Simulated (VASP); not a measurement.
## PbO (Litharge) with LDA: from relaxation to properties

What structure does PbO (Litharge) take at this level, and what are its properties? The steps: first try, full relaxation (LDA), second relaxation, density, ELF and potential (LDA), bands along the symmetry lines (LDA), total and projected DOS (LDA), optical spectrum (LDA), bands along the symmetry lines (LDA + SOC), band structure (HSE06), band structure (TB-mBJ) and relaxing the atoms (LDA), changed input. The start is a cell from a database of measured crystal structures.

Calculated with VASP 6.6.1; LDA; plane waves and PAW (Pb_d, O), in the first sound run; inputs show where later runs differ.

Report form: the programs' logs are mostly left out.

## (1) The starting structure

The structure is tetragonal, space group P4/nmm (No. 129). Conventional cell: a = 3.978 Å, b = 3.978 Å, c = 5.026 Å, α = 90.00°, β = 90.00°, γ = 90.00°. Nearest to Pb lie 4 O at 2.31 Å. Nearest to O lie 4 Pb at 2.31 Å. Farther neighbours and most contacts between anions are not listed.

## (2) First try

This run is made with a changed input; what comes of it follows.

File INCAR:

```
SYSTEM = PbO
PREC = Accurate
ENCUT = 520
EDIFF = 1E-06
NELM = 66
ISMEAR = 0
SIGMA = 0.05
LREAL = .FALSE.
ALGO = Normal
GGA = CA
NBANDS = 26
LORBIT = 11
LWAVE = .FALSE.
LCHARG = .FALSE.
KPAR = 4
IBRION = 2
NSW = 30
ISIF = 3
EDIFFG = -0.01
ISPIN = 2
MAGMOM = 1.0 1.0 1.0
```

File POSCAR:

```
PbO
1.0
    3.9776877762      0.0000000000      0.0000000000
    0.0000000000      3.9776877762      0.0000000000
    0.0000000000      0.0000000000      5.0259000000
Pb O
2 2
Direct
    0.0000000000      0.5000000000      0.7655000000
    0.5000000000      0.0000000000      0.2345000000
    0.5000000000      0.5000000000      0.0000000000
    0.0000000000      0.0000000000      0.0000000000
```

File KPOINTS:

```
Automatic mesh
0
Gamma
5 5 4
0 0 0
```

Potentials, in the order of the species: Pb_d and O (LDA family, release 64).

Command:

```sh
mpirun -np 4 vasp_std
```

The job ended after 3.8 s (4 MPI ranks of Intel Xeon Platinum 8488C (Sapphire Rapids), shared host).

VASP stopped before it finished a first electronic cycle.

VASP's message: “ERROR: You have set 3 value(s) for MAGMOM; however for spin-polarized calculations (ISPIN=2), MAGMOM has to be a list of”. No number of this run is used.

The fault in the input: wrong count of starting moments (ISPIN = 2 and MAGMOM = "1.0 1.0 1.0"). MAGMOM needs one number an atom.

## (3) Full relaxation (LDA)

This step: LDA; plane waves and PAW (Pb_d, O) (VASP 6.6.1).

Properties are meant for the cell that this level of theory prefers, so cell and atoms are relaxed first (ISIF = 3) until forces and stress are small; EDIFFG sets the threshold.

INCAR, as its differences from that of step 2:

```diff
@@ -4,3 +4,3 @@
 EDIFF = 1E-06
-NELM = 66
+NELM = 100
 ISMEAR = 0
@@ -16,6 +16,4 @@
 IBRION = 2
-NSW = 30
+NSW = 60
 ISIF = 3
 EDIFFG = -0.01
-ISPIN = 2
-MAGMOM = 1.0 1.0 1.0
```

POSCAR is that of step 2.

KPOINTS is that of step 2.

Command:

```sh
mpirun -np 4 vasp_std
```

Elapsed: 1.7 min, on 4 MPI ranks; peak memory 0.73 GiB.

The gap is read on the k-mesh alone, so it is an upper bound where the band edges lie off the mesh. The run keeps the 16 symmetry operations of its start, so it cannot find a distortion of lower symmetry.

The steps of the relaxation:

```csv
step,energy less that of the first step (eV),largest force (eV/Å),pressure (GPa),volume (Å³)
1,0.0000,0.0768,-1.65,79.52
2,-0.0026,0.3971,1.27,77.19
3,-0.0072,0.1817,-0.07,78.21
4,-0.0097,0.1110,-0.06,77.84
5,-0.0108,0.0378,-0.06,77.47
6,-0.0109,0.0140,-0.06,77.35
7,-0.0116,0.0185,-0.02,77.16
8,-0.0131,0.0297,0.11,76.60
9,-0.0138,0.0532,0.39,75.46
10,-0.0140,0.0479,0.29,75.82
11,-0.0142,0.0373,-0.15,75.94
12,-0.0142,0.0058,0.00,75.90
```

```csv
"conventional cell, symmetrised",before,after,change
a (Å),3.978,3.946,-0.8 %
b (Å),3.978,3.946,-0.8 %
c (Å),5.026,4.875,-3.0 %
volume (Å³/atom),19.88,18.97,-4.6 %
```

The atoms that moved most (Å, as changes of fractional coordinates times the final cell):

```csv
atom,dx,dy,dz,length
Pb2,0.000,0.000,0.038,0.038
Pb1,0.000,0.000,-0.038,0.038
```

Final coordinates:

```xyz
4
Lattice="3.9456 0.0000 0.0000 0.0000 3.9456 0.0000 0.0000 0.0000 4.8753" Properties=species:S:1:pos:R:3 pbc="T T T"
Pb    0.0000    1.9728    3.6936
Pb    1.9728    0.0000    1.1817
O     1.9728    1.9728    0.0000
O     0.0000    0.0000    0.0000
```

A gap read on the k-mesh alone can miss the band edges.

This step gave:

```yaml
electrons: 40
bands: 26
irreducible_k_points: 18
symmetry_operations: 16
free_energy_toten: -24.41 eV
fermi_energy: 5.609 eV
pressure: -0.001878 GPa
metallic: no
valence_top_at_k: 0, 0, 0
conduction_bottom_at_k: 0.4, 0.4, 0
least_direct_gap_at_k: 0, 0, 0.25
scf_cycles_over_all_ionic_steps: 91
gap_on_the_k_mesh: 1.507 eV
least_direct_gap_on_the_k_mesh: 2.351 eV
```

It ends with a largest force of 0.006 eV/Å and a pressure of 0.00 GPa. The volume lies -4.6 % from that of the database's start, which holds the thermal and zero-point expansion of its experiment. LDA is known to overbind.

## (4) Second relaxation

The basis stayed that of the start cell while the cell moved. A rerun from the cell reached resets it; the error of the finite cutoff stays.

INCAR is that of step 3.

File POSCAR:

```
PbO
1.0
    3.9456408187      0.0000000000      0.0000000000
    0.0000000000      3.9456408187      0.0000000000
    0.0000000000      0.0000000000      4.8752987077
Pb O
2 2
Direct
    0.0000000000      0.5000000000      0.7576183927
    0.5000000000      0.0000000000      0.2423816073
    0.5000000000      0.5000000000      0.0000000000
    0.0000000000      0.0000000000      0.0000000000
```

KPOINTS is that of step 3.

Command:

```sh
mpirun -np 4 vasp_std
```

It took 14 s on 4 MPI ranks; peak memory 0.67 GiB.

Little changed from the start: no atom moved by 0.005 Å and no cell edge by 0.1 %.

This step gave:

```yaml
free_energy_toten: -24.40 eV
fermi_energy: 5.610 eV
pressure: -0.003392 GPa
scf_cycles_over_all_ionic_steps: 14
least_direct_gap_on_the_k_mesh: 2.350 eV
```

It ends with a largest force of 0.005 eV/Å and a pressure of 0.00 GPa. The volume moved by under 0.01 %: the run met its threshold at the first step.

## (5) Density, ELF and potential (LDA)

The relaxed cell gets a fresh self-consistent run, on a basis set for its own volume, to fix the density and to check the remaining stress.

INCAR, as its differences from that of step 4:

```diff
@@ -13,7 +13,5 @@
 LWAVE = .FALSE.
-LCHARG = .FALSE.
-KPAR = 4
-IBRION = 2
-NSW = 60
-ISIF = 3
-EDIFFG = -0.01
+LCHARG = .TRUE.
+ISIF = 2
+LELF = .TRUE.
+LVHAR = .TRUE.
```

POSCAR is that of step 4.

KPOINTS is that of step 4.

Command:

```sh
mpirun -np 4 vasp_std
```

Run time: 12 s. Hardware: 4 MPI ranks; peak memory 0.52 GiB.

Numbers from this step:

| Property | Result |
| --- | --- |
| SCF cycles | 14 |
| bands | 28 |
| Fermi energy | 5.537 eV |
| pressure | 0.004043 GPa |

Valence electrons inside each PAW sphere by angular momentum. Sphere charges, by row:

```csv
atom,s (e),p (e),d (e),tot (e)
Pb1,1.37,0.655,9.882,11.91
Pb2,1.37,0.655,9.882,11.91
O3,1.568,3.384,0,4.952
O4,1.568,3.384,0,4.952
```

Electrostatic potential energy in the ac plane at fractional y = 0.000, with atoms of Pb and O within 0.2 Å of it. With pseudopotentials it is smooth inside the atoms' cores, unlike the true potential.

Ten even steps from '_' (-83 eV) to '@' (4 eV), each cell a mean:
```
--==%%@@@@@@@@@@@@@@@@@@##--
**##@@@@@@@@@@@@@@@@@@@@@@##
@@@@@@@@@@@@@@@@@@@@@@@@@@@@
@@@@@@@@@@@@@@@@@@@@@@@@@@@@
@@@@@@@@@@@@@@@@@@@@@@@@@@@@
@@@@@@@@@@@@@@@@@@@@@@@@@@@@
@@@@@@@@@@@@@@@@@@@@@@@@@@@@
@@@@@@@@@@@@@@@@@@@@@@@@@@@@
@@@@@@@@@@@@%%%%@@@@@@@@@@@@
@@@@@@@@%%##**++**%%@@@@@@@@
@@@@@@@@##==::..::++%%@@@@@@
@@@@@@%%++..______--**@@@@@@
@@@@@@%%==..______::++%%@@@@
@@@@@@%%++..______::**@@@@@@
##%%@@@@##--....::==##@@@@%%
--++%%@@%%##++++**##@@@@##==
----##@@@@@@%%%%%%@@@@@@**--
```
Columns run along a (3.9 Å; values clipped at the 3rd and 97th percentile), rows up along c (4.9 Å). Atoms in or near the plane, at fractional coordinates: Pb at (0.50, 0.24), O at (0.00, 0.00).

ELF in the ac plane at fractional y = 0.000, with atoms of Pb and O within 0.2 Å of it. It is the smooth field of the valence electrons, not physical close to the nuclei.

Ten even steps from '0' (0.01) to '9' (0.81), each cell a mean:
```
79973111114898
99962000013799
88631000001478
44210000000134
11000000000001
00000011100000
00001345421000
00024666653100
00146666665310
00356666666420
00356643466420
11256312246411
32245215135322
76334211134246
99634422343389
89952444432699
58972233223897
```
Columns run along a (3.9 Å), rows up along c (4.9 Å). Atoms in or near the plane, at fractional coordinates: Pb at (0.50, 0.24), O at (0.00, 0.00).

Valence density in the ac plane at fractional y = 0.000, with atoms of Pb and O within 0.2 Å of it. It is the smooth field of the valence electrons, not physical close to the nuclei.

Ten even steps from '0' (0.0 e/Å³) to '9' (7.9 e/Å³), each cell a mean:
```
75100000000026
32000000000012
00000000000000
00000000000000
00000000000000
00000000000000
00000000000000
00000000000000
00000000000000
00000011100000
00000234310000
00001467631000
00002589741000
00001478631000
21001244310011
64100011100025
96200000000137
```
Columns run along a (3.9 Å), rows up along c (4.9 Å). Atoms in or near the plane, at fractional coordinates: Pb at (0.50, 0.24), O at (0.00, 0.00).

In this run the pressure is 0.00 GPa, small enough to go on.

## (6) Bands along the symmetry lines (LDA)

Levels along the symmetry lines show where the bands peak and cross; KPOINTS_OPT computes them in the converged potential.

File INCAR:

```
SYSTEM = PbO
PREC = Accurate
ENCUT = 520
EDIFF = 1E-06
NELM = 100
ISMEAR = 0
SIGMA = 0.05
LREAL = .FALSE.
ALGO = Normal
GGA = CA
NBANDS = 34
LORBIT = 11
LWAVE = .FALSE.
LCHARG = .FALSE.
KPAR = 4
```

POSCAR is that of step 5.

KPOINTS is that of step 5.

File KPOINTS_OPT:

```
Line mode
16
Line-mode
Reciprocal
  0.00000000   0.00000000   0.00000000 GAMMA
  0.00000000   0.50000000   0.00000000 X

  0.00000000   0.50000000   0.00000000 X
  0.50000000   0.50000000   0.00000000 M

  0.50000000   0.50000000   0.00000000 M
  0.00000000   0.00000000   0.00000000 GAMMA

  0.00000000   0.00000000   0.00000000 GAMMA
  0.00000000   0.00000000   0.50000000 Z

  0.00000000   0.00000000   0.50000000 Z
  0.00000000   0.50000000   0.50000000 R

  0.00000000   0.50000000   0.50000000 R
  0.50000000   0.50000000   0.50000000 A

  0.50000000   0.50000000   0.50000000 A
  0.00000000   0.00000000   0.50000000 Z

  0.00000000   0.50000000   0.00000000 X
  0.00000000   0.50000000   0.50000000 R

  0.50000000   0.50000000   0.00000000 M
  0.50000000   0.50000000   0.50000000 A
```

Command:

```sh
mpirun -np 4 vasp_std
```

Wall time 85 s (4 MPI ranks); peak memory 0.82 GiB; 5.6 min of CPU time.

Spin-orbit coupling is off here; with elements this heavy it splits and shifts levels by tenths of an eV or more.

This step gave:

* bands: 34
* Fermi energy: 5.585 eV
* pressure: 0.002309 GPa
* least gap on mesh and path: 0.9984 eV
* least direct gap on mesh and path: 2.147 eV
* valence top at k: 0.1, 0.1, 0
* conduction bottom at k: 0.5, 0.5, 0
* least direct gap at k: 0.5, 0.5, 0

The electronic bands at the labelled points (eV, zero at the valence-band top; v1 is the highest filled band, c1 the lowest empty one):

```csv
point,v4,v3,v2,v1,c1,c2,c3,c4
Γ,-1.83,-1.79,-1.79,-0.02,2.49,5.54,5.54,5.62
0.47 of the way,-2.63,-2.16,-2.04,-0.15,3.56,3.58,5.67,5.83
X,-3.20,-3.20,-1.79,-1.79,3.44,3.44,6.67,6.67
0.47 of the way,-2.42,-2.42,-1.55,-1.55,2.60,2.60,5.48,5.48
M,-1.69,-1.69,-1.15,-1.15,1.00,1.00,5.25,5.25
0.53 of the way,-3.01,-2.79,-1.41,-0.39,3.14,3.61,4.68,5.16
Γ,-1.83,-1.79,-1.79,-0.02,2.49,5.54,5.54,5.62
0.53 of the way,-1.85,-1.81,-1.81,-0.39,1.98,4.32,4.32,4.89
Z,-1.87,-1.82,-1.82,-1.01,1.86,3.78,3.78,4.14
0.47 of the way,-2.42,-2.19,-1.20,-0.99,2.17,2.96,4.36,6.44
R,-3.15,-3.15,-1.04,-1.04,3.12,3.12,6.23,6.23
0.47 of the way,-1.96,-1.96,-1.50,-1.50,3.45,3.45,4.61,4.61
A,-2.39,-2.39,-1.15,-1.15,3.38,3.38,4.92,4.92
0.53 of the way,-3.11,-1.58,-1.40,-1.09,2.29,3.61,3.74,6.57
Z,-1.87,-1.82,-1.82,-1.01,1.86,3.78,3.78,4.14
jump to X,-3.20,-3.20,-1.79,-1.79,3.44,3.44,6.67,6.67
0.47 of the way,-3.18,-3.18,-1.40,-1.40,3.29,3.29,6.46,6.46
R,-3.15,-3.15,-1.04,-1.04,3.12,3.12,6.23,6.23
jump to M,-1.69,-1.69,-1.15,-1.15,1.00,1.00,5.25,5.25
0.53 of the way,-2.09,-2.09,-1.15,-1.15,2.01,2.01,5.58,5.58
A,-2.39,-2.39,-1.15,-1.15,3.38,3.38,4.92,4.92
```

Of the projections kept (Pb, O), the largest for each band there; the rest of the weight can lie on other orbitals:

```csv
point,v4,v3,v2,v1,c1,c2,c3,c4
Γ,O 0.93,O 0.91,O 0.91,O 0.59,Pb 0.81,Pb 0.65,Pb 0.65,Pb 0.94
X,O 0.80,O 0.80,O 0.60,O 0.60,Pb 0.58,Pb 0.58,Pb 0.77,Pb 0.77
M,Pb 0.58,Pb 0.58,O 0.97,O 0.97,Pb 0.83,Pb 0.83,Pb 0.88,Pb 0.88
Γ,O 0.93,O 0.91,O 0.91,O 0.59,Pb 0.81,Pb 0.65,Pb 0.65,Pb 0.94
Z,O 0.92,O 0.89,O 0.89,O 0.78,Pb 0.91,Pb 0.92,Pb 0.92,Pb 0.87
R,O 0.81,O 0.81,O 0.69,O 0.69,O 0.59,O 0.59,Pb 0.84,Pb 0.84
```

The path lowers the gap by 0.51 eV against the mesh alone, so a band edge lies off the mesh.

## (7) Total and projected DOS (LDA)

A density of states needs more k-points than a total energy; ISMEAR = -5 takes tetrahedra, and LORBIT projects the states on the PAW spheres. The mesh is finer than in the run before.

INCAR, as its differences from that of step 6:

```diff
@@ -5,3 +5,3 @@
 NELM = 100
-ISMEAR = 0
+ISMEAR = -5
 SIGMA = 0.05
@@ -15 +15,2 @@
 KPAR = 4
+NEDOS = 2001
```

POSCAR is that of step 6.

File KPOINTS:

```
Automatic mesh
0
Gamma
7 7 6
0 0 0
```

Command:

```sh
mpirun -np 4 vasp_std
```

Wall time 33 s (4 MPI ranks); peak memory 0.84 GiB; 2.2 min of CPU time.

Numbers from this step:

```
irreducible k-points   : 40
Fermi energy           : 5.337 eV
pressure               : -0.003510 GPa
valence top at k       : 0.1429, 0, 0
conduction bottom at k : 0.4286, 0.4286, 0
least direct gap at k  : 0, 0, 0.1667
gap on the k-mesh      : 1.277 eV
```

The density of states has structure finer than the step of the table below, so its rows give means over 1 eV, whole bins alone (the curve runs from -12.0 to 7.91 eV). Peaks (eV: height): total -1.9: 4.24, -1.4: 6.58, 3.5: 3.92, 7.2: 4.02; O p -4.4: 1.69, -3.5: 1.95, -1.9: 2.16, -1.4: 4.01; Pb p 2.9: 0.737, 5.5: 0.794, 7.2: 1.69, 7.7: 1.55; Pb s -8.2: 1.78, -7.2: 0.809, -1.3: 0.379, 3.5: 0.518; O s -7.9: 0.0655, -7.2: 0.108, 2.9: 0.124, 3.5: 0.0585.

States under -12.0 eV and over 7.9 eV are left out. The density of states by energy, zero at the valence-band top; means over each step; values in states/eV/cell:

```csv
energy (eV),total,O p,Pb p,Pb s,O s
-10,0,0,0,0,0
-9,0.158,0.0174,8.6e-4,0.0832,7.1e-4
-8,2.33,0.368,0.0176,1.21,0.0445
-7,1.03,0.138,0.0138,0.523,0.0756
-6,0.382,0.0464,0.00945,0.192,0.0351
-5,0.855,0.321,0.111,0.0658,0.0154
-4,2.84,1.34,0.356,0.0311,0.0155
-3,2.09,1.11,0.210,0.0201,0.0136
-2,3.46,1.88,0.294,0.186,0.0119
-1,2.59,1.36,0.203,0.255,0.00344
0,0.316,0.143,0.0173,0.0688,6.4e-4
1,0.0188,0.00129,0.00478,3.4e-4,9.5e-4
2,0.601,0.0639,0.146,0.0353,0.0249
3,2.66,0.466,0.552,0.240,0.0751
4,1.37,0.237,0.324,0.0991,0.0183
5,1.51,0.223,0.415,0.0557,0.0233
6,1.77,0.191,0.656,0.0364,0.0346
7,2.42,0.358,0.968,0.0201,0.0338
```

The gap on this mesh is 1.28 eV, over the 1.00 eV of the band run, since this mesh misses a band edge. In the top eV of the valence band the largest shares in the PAW spheres are O p 46 %, Pb s 17 % and Pb p 8 %; in the lowest eV of the conduction band, Pb p 24 % and O p 9 %. The rest lies in smaller channels or between the spheres.

## (8) Optical spectrum (LDA)

LOPTICS sums transitions from filled to empty bands. NBANDS is raised for it.

File INCAR:

```
SYSTEM = PbO
PREC = Accurate
ENCUT = 520
EDIFF = 1E-06
NELM = 100
ISMEAR = 0
SIGMA = 0.05
LREAL = .FALSE.
ALGO = Normal
GGA = CA
NBANDS = 52
LORBIT = 11
LWAVE = .FALSE.
LCHARG = .FALSE.
KPAR = 4
LOPTICS = .TRUE.
NEDOS = 1500
CSHIFT = 0.1
```

POSCAR is that of step 7.

KPOINTS is that of step 7.

Command:

```sh
mpirun -np 4 vasp_std
```

Run time: 47 s. Hardware: 4 MPI ranks; peak memory 1.4 GiB; 3 min of CPU time.

These are independent-particle spectra without excitons or local fields, and fine structure depends on the mesh and on CSHIFT.

This step gave:

- bands: 52
- Fermi energy: 5.564 eV
- pressure: -0.01791 GPa

The imaginary dielectric function has structure finer than the step of the table below, so its rows give means over 1 eV, whole bins alone (the curve runs from 0 to 25.0 eV). Peaks (eV: height): xx 3.7: 14.6, 4.7: 12.4; zz 3.3: 7.13, 4.7: 13.8, 5.5: 6.57, 7.2: 6.88.

The imaginary dielectric function by photon energy; means over each step:

```csv
photon energy (eV),xx,zz
1,0.0794,0.0665
2,0.394,0.450
3,5.04,3.99
4,11.9,8.63
5,8.40,8.95
6,5.68,5.33
7,5.67,5.44
8,2.75,3.22
9,2.69,1.82
10,2.60,1.91
11,1.91,2.53
12,1.11,1.38
13,0.893,1.04
14,1.03,0.700
15,1.53,1.08
16,1.32,1.05
17,0.863,0.654
18,0.862,0.813
19,0.886,1.07
20,0.700,0.886
21,0.534,0.790
22,0.534,0.770
23,0.701,0.706
24,0.412,0.541
```

The real dielectric function by photon energy:

```csv
photon energy (eV),xx,zz
0.0,7.61,6.84
0.5,7.69,6.91
1.0,7.96,7.13
1.5,8.48,7.57
2.0,9.48,8.44
2.5,11.8,9.58
3.0,12.5,10.4
3.5,12.2,8.11
4.0,5.28,10.5
4.5,2.90,5.86
5.0,-0.981,-2.39
5.5,0.332,1.25
6.0,0.929,0.249
6.5,1.17,0.721
7.0,-1.22,0.492
7.5,-1.66,-1.32
8.0,-1.07,-1.29
8.5,0.0726,-0.764
9.0,-0.149,-0.136
9.5,-0.189,0.148
10.0,0.380,0.622
10.5,-0.709,0.704
11.0,-0.760,-0.217
11.5,-0.504,-0.469
12.0,-0.384,-0.452
12.5,0.00302,-0.212
13.0,0.321,0.243
13.5,0.581,0.0582
14.0,0.501,0.386
14.5,1.06,0.707
15.0,0.408,0.927
15.5,0.409,0.734
16.0,0.0322,0.213
16.5,0.0241,0.334
17.0,0.138,0.599
17.5,0.345,0.662
18.0,0.529,1.05
18.5,0.370,0.917
19.0,0.292,0.618
19.5,0.323,0.533
20.0,0.215,0.424
20.5,0.355,0.533
21.0,0.410,0.623
21.5,0.520,0.608
22.0,0.463,0.403
22.5,0.655,0.523
23.0,0.519,0.492
23.5,0.286,0.432
24.0,0.331,0.396
24.5,0.486,0.520
```

This mesh misses the point of the least direct gap (2.15 eV in the band run), so the true onset lies lower. The mean of ε2 over directions passes 5 % of its top at 2.36 eV, against a least direct gap of 2.35 eV on this mesh, so absorption sets in close to the direct gap. The indirect gap (1.00 eV in the band run) doesn't show, since phonons are left out.

(Part 1 of 2 ends here.)

[Lines on the potential files, build, host, timing and source positions are cut from VASP's logs without a mark.]

[Logs are printed without paths, hosts, clocks, repeated set-up lines and the standing remarks that a program may print on its own settings, such as how far it seeks lower states.]

[Hosts, paths, dates, database ids (printed as entryN), source tags and the programs' standing remarks are cut or masked in the printed files.]

[A measured line is paired with the nearest computed mode of its activity, which favours agreement.]

[In band tables of VASP the shares of atoms and orbitals are scaled to a sum of 1 inside the atoms' spheres.]
